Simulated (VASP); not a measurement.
Here is the system:

```
BaTiO3
1.0
    4.00755     0.00000     0.00000
    0.00000     4.00755     0.00000
    0.00000     0.00000     4.05414
Ba Ti O
1 1 3
Direct
  0.00000   0.00000   0.99953
  0.50000   0.50000   0.51214
  0.50000   0.50000   0.97926
  0.00000   0.50000   0.48654
  0.50000   0.00000   0.48654
```

Calculation: revTPSS meta-GGA, VASP's PBE PAW potentials (set 64) (plane waves; VASP 6.6.1). Run with 520 eV cut-off, 6×6×6 Γ-centred mesh, tetrahedra with Blöchl corrections, potentials Ba_sv Ti_sv O.

Unless said otherwise, spin-orbit coupling is left out, though it shifts the bands of the heavy elements here.

**Question.** Tabulate the total density of states (states/eV per cell) against energy (eV; zero at the valence-band maximum or, without a gap, the Fermi level).

**Answer.** 
```
E (eV) | DOS (states/eV)
    -9.98 | ########################### 7.28
    -9.74 |  0.00
    -9.50 |  0.00
    -9.15 |  0.00
    -8.91 |  0.00
    -8.67 |  0.00
    -8.43 |  0.00
    -8.19 |  0.00
    -7.95 |  0.00
    -7.59 |  0.00
    -7.35 |  0.00
    -7.12 |  0.00
    -6.88 |  0.00
    -6.64 |  0.00
    -6.40 |  0.00
    -6.04 |  0.00
    -5.80 |  0.00
    -5.56 |  0.00
    -5.32 |  0.00
    -5.09 |  0.00
    -4.85 |  0.00
    -4.49 |  0.11
    -4.25 | ######## 2.11
    -4.01 | ############ 3.31
    -3.77 | ########### 2.92
    -3.53 | #################### 5.58
    -3.29 | ############# 3.54
    -2.94 | #################### 5.37
    -2.70 | ###################### 6.08
    -2.46 | ##################### 5.63
    -2.22 | ############# 3.46
    -1.98 | ########### 2.93
    -1.74 | ############### 4.01
    -1.38 | ##### 1.43
    -1.14 | ################## 5.04
    -0.90 | ############################## 8.22
    -0.67 | ##################### 5.75
    -0.43 | ############ 3.41
    -0.19 | #### 1.16
     0.17 |  0.00
     0.41 |  0.00
     0.65 |  0.00
     0.89 |  0.00
     1.13 |  0.00
     1.37 |  0.00
     1.72 |  0.00
     1.96 |  0.11
     2.20 | ## 0.63
     2.44 | ###### 1.73
     2.68 | ####### 2.02
     2.92 | ######## 2.19
     3.28 | ############### 4.14
     3.52 | ####################### 6.37
     3.75 | ################ 4.40
     3.99 | ####### 2.02
     4.23 | ## 0.66
     4.47 | #### 1.01
     4.83 | ###### 1.56
     5.07 | ##### 1.33
     5.31 | #### 1.02
```
Within 2 eV below the valence-band maximum the largest weight inside VASP's projection spheres is O p.

The compound is BaTiO3 in the tetragonal perovskite structure. It was relaxed first.
